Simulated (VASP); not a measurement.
Calculation: PBEsol GGA, VASP's PBE PAW potentials (set 64) (plane waves; VASP 6.6.1).

A VASP calculation is set up with these files.

File KPOINTS:
```
Automatic mesh
0
Gamma
7 7 4
0 0 0
```

### POSCAR
```
InN
3.5655330
  1.0000000000   0.0000000000   0.0000000000
 -0.4999998598   0.8660253600   0.0000000000
  0.0000000000   0.0000000000   1.6145235509
In N
2 2
Cartesian
  0.5000005467   0.2886748313   0.8080367468
 -0.0000004065   0.5773505287   0.0007749713
  0.5000005467   0.2886748313   1.4200057535
 -0.0000004065   0.5773505287   0.6127439780
```

### INCAR
```
! general
SYSTEM  = InN
PREC    = Accurate
ENCUT   = 400
LREAL   = .False.
LASPH   = .True.   ! aspherical one-centre terms

! electronic loop
EDIFF   = 1E-03   ! SCF stop (eV)
NELM    = 100   ! most electronic steps
ALGO    = Normal
LMAXMIX = 4   ! l cut-off of mixed one-centre charges

! smearing
ISMEAR  = 1   ! Methfessel-Paxton
SIGMA   = 0.136   ! width (eV)

! functional
GGA     = PS

! ions
ISIF    = 2   ! forces and stress, cell fixed

! output
LWAVE   = .False.
LCHARG  = .False.
```

POTCAR, in this order: In_d N (PBE.64 set). Program: vasp_std.

At this cut-off the stress carries a Pulay error, which pulls relaxed volumes low. Unless said otherwise, spin-orbit coupling is left out, though it shifts the bands of the heavy elements here.

Question: What does the run give for the energy per atom (σ→0), pressure, band gap (on the k-mesh)?

Answer: 
| Property | Value |
|---|---|
| energy per atom (σ→0) | -5.788 eV/atom |
| band gap (on the k-mesh) | none (metal, semimetal or under 0.01 eV) |
| pressure | -5.34 GPa |

### OSZICAR
```
...
DAV:   5    -0.271285469202E+02   -0.32983E-01   -0.32979E-01  1368   0.491E+00    0.133E+01
DAV:   6    -0.231423787673E+02    0.39862E+01   -0.18006E+01  1808   0.574E+01    0.101E+01
DAV:   7    -0.232076331394E+02   -0.65254E-01   -0.19071E+00  1104   0.110E+01    0.328E+00
DAV:   8    -0.231678464407E+02    0.39787E-01   -0.21841E-01  1680   0.465E+00    0.170E+00
DAV:   9    -0.231529925263E+02    0.14854E-01   -0.51268E-02  1720   0.351E+00    0.437E-01
DAV:  10    -0.231506707891E+02    0.23217E-02   -0.11050E-02  1212   0.152E+00    0.118E-01
DAV:  11    -0.231511298608E+02   -0.45907E-03   -0.32281E-03  1066   0.424E-01
   1 F= -.23151130E+02 E0= -.23151386E+02  d E =0.768896E-03
```

The structure comes from a computed database's InN entry; how it stands against other phases isn't given here. The cell was not relaxed at this level. The run is one of a series of settings (EDIFF = 1E-03 against the base run), some of them coarse on purpose.
